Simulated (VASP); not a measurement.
Data:

```yaml
crystal:
  lattice:
    - [-2.83561, 2.83561, 5.70309]
    - [2.83561, -2.83561, 5.70309]
    - [2.83561, 2.83561, -5.70309]
  atoms:
    - { symbol: Sn, position: [0.50000, 0.50000, 0.00000] }
    - { symbol: Se, position: [0.62477, 0.62477, 0.52019] }
    - { symbol: Se, position: [0.37523, 0.89542, 0.00000] }
    - { symbol: Se, position: [0.10458, 0.10458, 0.47981] }
    - { symbol: Se, position: [0.89542, 0.37523, 0.00000] }
    - { symbol: Cu, position: [0.75000, 0.25000, 0.50000] }
    - { symbol: Cu, position: [0.25000, 0.75000, 0.50000] }
    - { symbol: Zn, position: [0.00000, 0.00000, 0.00000] }
```

Method: PBE GGA with D3 dispersion (Becke-Johnson damping), VASP's PBE PAW potentials (set 64) (plane waves; VASP 6.6.1). Settings: 400 eV cut-off, 9×9×9 Γ-centred mesh, tetrahedra with Blöchl corrections, potentials Sn_d Se Cu Zn.

Predict the energy per atom (σ→0).

```
Quantity                       Result
---------------------  --------------
energy per atom (σ→0)  -4.038 eV/atom
```

The structure comes from a measured ZnCu2SnSe4 entry (I-42m) of the Crystallography Open Database, whose conditions weren't checked. It was relaxed first.
